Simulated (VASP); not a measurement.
Here is the system:

```
CoSi2
1.0
    3.78949     0.00000     0.00000
   -1.89475     3.28180     0.00000
    0.00000     0.00000    24.27997
Si Co
6 3
Direct
  0.66667   0.33333   0.34071
  0.33333   0.66667   0.46814
  0.00000   0.00000   0.40442
  0.00000   0.00000   0.59558
  0.66667   0.33333   0.53186
  0.33333   0.66667   0.65929
  0.33333   0.66667   0.37256
  0.00000   0.00000   0.50000
  0.66667   0.33333   0.62743
```

These are PBE GGA, VASP's PBE PAW potentials (set 64) (plane waves; VASP 6.6.1) values and carry that method's errors. Run with PREC = Normal, EDIFF = 1E-5, 400 eV cut-off, 8×8×1 Γ-centred mesh, first-order Methfessel-Paxton smearing of 0.10 eV, potentials Si Co.

Question: The ions are relaxed. Which structure does the run end with?

Answer: 
```
CoSi2
1.0
    3.78949     0.00000     0.00000
   -1.89475     3.28180     0.00000
    0.00000     0.00000    24.27997
Si Co
6 3
Direct
  0.66667   0.33333   0.34166
  0.33333   0.66667   0.46486
  0.00000   0.00000   0.40418
  0.00000   0.00000   0.59582
  0.66667   0.33333   0.53514
  0.33333   0.66667   0.65834
  0.33333   0.66667   0.36997
  0.00000   0.00000   0.50000
  0.66667   0.33333   0.63003
```

Question: How much energy does the relaxation gain?

Answer: The energy (σ→0) changes by -9.6 meV/atom, in 12 ionic steps.

The cell is a thin slab with vacuum, built from CoSi2 (fluorite): (111) face. The run is not spin-polarised, so no magnetic state was tried.
